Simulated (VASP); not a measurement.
Calculation: PBE GGA, VASP's PBE PAW potentials (set 64) (plane waves; VASP 6.6.1).

VASP ran on this input.

### POSCAR
```
GaN
1
    1.5950000000    -2.7626210000     0.0000000000
    1.5950000000     2.7626210000     0.0000000000
    0.0000000000     0.0000000000     5.1900000000
Ga N
2 2
Direct
  0.6666670000   0.3333330000   0.5000000000
  0.3333330000   0.6666670000   0.0000000000
  0.6666670000   0.3333330000   0.8770000000
  0.3333330000   0.6666670000   0.3770000000
```

INCAR:
```
SYSTEM=GaN
NBANDS=192
LCHARG=.False.
ISMEAR=0   # Gaussian
EDIFF=1E-8
SIGMA=0.01
ENCUT=500
ALGO=Exact
LREAL=.False.   # projection in real space or not
PREC=Normal
LASPH=.True.
NELM=1
LOPTICS=.True.
LWAVE=.True.
GGA=PE   # PBE
```

**KPOINTS**
```
Automatic mesh
0
Gamma
6 6 4
0 0 0
```

POTCAR, in this order: Ga_d_GW N_GW_new (PBE.64 set). Program: vasp_std. Read from the step before: WAVECAR.

Output of the run:

OSZICAR:
```
       N       E                     dE             d eps       ncg     rms          rms(c)
DIA:   1    -0.242929969939E+02   -0.24293E+02    0.00000E+00     0   0.000E+00
   1 F= -.24292997E+02 E0= -.24292997E+02  d E =0.000000E+00
 imaginary and real dielectric function
```

**OUTCAR**
```


 plasma frequency squared (from intraband transitions) (eV^2)
  --------------------------------------------------------------------------------------
       0.000       0.000       0.000
       0.000       0.000       0.000
       0.000       0.000       0.000

 plasma frequency squared (from interband transitions, int dw w eps(2)(w)) (eV^2)
  --------------------------------------------------------------------------------------
     786.152       0.000       0.000      -0.000       0.000       0.000
       0.000       0.000     786.152       0.000       0.000       0.000
       0.000      -0.000       0.000      -0.000     783.401       0.000
```
(Selected blocks of OUTCAR.)

OUTCAR:
```
 val. band max:        5.7610608117   @ k =   0.0000   0.0000   0.0000

 cond. band min:       7.6716809067   @ k =   0.0000   0.0000   0.0000



 k-point     1 :       0.0000    0.0000    0.0000
  band No.  band energies     occupation
      1     -10.2027      2.00000
      2      -9.3096      2.00000
      3      -7.7233      2.00000
      4      -7.7085      2.00000
      5      -7.7085      2.00000
      6      -7.6481      2.00000
      7      -7.6481      2.00000
      8      -7.4596      2.00000
      9      -7.4596      2.00000
     10      -7.3628      2.00000
     11      -7.3628      2.00000
     12      -6.1087      2.00000
     13      -1.2733      2.00000
     14       4.7268      2.00000
     15       4.7268      2.00000
     16       5.7299      2.00000
     17       5.7610      2.00000
     18       5.7611      2.00000
     19       7.6717      0.00000
     20       9.9955      0.00000
     21      14.9629      0.00000
     22      15.6320      0.00000
     23      15.6320      0.00000
     24      16.4857      0.00000
     25      17.4428      0.00000
     26      17.4429      0.00000
     27      20.3312      0.00000
     28      21.3885      0.00000
     29      21.3885      0.00000
     30      23.6187      0.00000
     31      23.6188      0.00000
     32      23.9100      0.00000
     33      24.0012      0.00000
     34      27.4261      0.00000
     35      29.9165      0.00000
     36      29.9166      0.00000
     37      32.4538      0.00000
     38      33.8107      0.00000
     39      33.8108      0.00000
     40      34.5389      0.00000
     41      34.5390      0.00000
     42      34.8867      0.00000
     43      38.3948      0.00000
     44      38.3949      0.00000
     45      40.2432      0.00000
     46      42.1425      0.00000
     47      42.1426      0.00000
     48      43.9901      0.00000
     49      44.0626      0.00000
     50      44.0627      0.00000
     51      46.9847      0.00000
     52      47.2547      0.00000
...
```

This step starts from the orbitals of the step before and diagonalises the Hamiltonian once, to get many empty bands for the optics. It does not iterate to self-consistency itself, so its total energy is only as good as the orbitals it read.

The compound is GaN in the wurtzite structure. The cell was not relaxed at this level.
